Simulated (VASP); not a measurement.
Input:

```xyz
1
Lattice="0.0000 2.5134 2.5134 2.4757 0.0000 2.5134 2.4757 2.5134 0.0000" Properties=species:S:1:pos:R:3 pbc="T T T"
Pb     0.0000     2.5134     2.5134
```

Computed with PBE GGA, VASP's PBE PAW potentials (set 64) (plane waves; VASP). Settings: 480 eV cut-off, 12×12×12 Γ-centred mesh, first-order Methfessel-Paxton smearing of 0.10 eV, potentials Pb_d.

**Question.** Give the stress tensor in GPa (positive for a compressed cell).

**Answer.** 
```
0.74  0.00  0.00
0.00  1.39  0.00
0.00  0.00  1.39
```
The pressure is its mean diagonal, 1.17 GPa.

The compound is Pb in the fcc structure. This cell was strained or had an atom moved on purpose.
